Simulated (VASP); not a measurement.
**VASP inputs for CdPbO3 (distorted cubic perovskite)**

INCAR

```
EDIFF = 1E-7
LREAL = .FALSE.
LCHARG = .FALSE.
SIGMA = 0.02
LASPH = .TRUE.
ISMEAR = -1
LWAVE = .FALSE.
IBRION = -1
GGA = CA
NSW = 0
ISIF = 2
NELM = 120
NBANDS = 30
ENCUT = 520
PREC = Accurate
```

KPOINTS

```
KPOINTS created by Atomic Simulation Environment
0
Gamma
6 6 6
0 0 0
```

POSCAR

```
Cd Pb O
 1.0000000000000000
     4.1768999999999998    0.0165000000000000   -0.1233000000000000
     0.0165000000000000    4.1696999999999997   -0.1890000000000000
    -0.1233000000000000   -0.1890000000000000    4.1540999999999997
 Cd  Pb  O
   1   1   3
Cartesian
  4.1783795999999995  4.1521138799999999 -0.2589582000000000
  2.0363979900000002  2.0001501600000000  1.9601387699999997
  1.9585592100000000  1.8761591400000002  3.9892938299999998
  1.9759110300000002 -0.0751553100000000  2.0155631399999998
 -0.0310686000000000  1.9710316800000001  1.9877384999999999
```

VASP ran with the recommended LDA PAW datasets (44 valence electrons in the cell).

Question: Estimate the main results of this run.

Answer: gap between bands v and c on the k mesh -0.92 eV (bands overlap: a metal); least direct gap on the k mesh 0.13 eV; pressure -2.3 GPa; largest force 1.12 eV/Å.

The LDA single point behind this (5 atoms in its input) needed 3.4 min (wall time) on one MPI rank of Intel Xeon Platinum 8488C. The command was `mpirun -np 1 vasp_std`. The host was shared, so the time is rough.
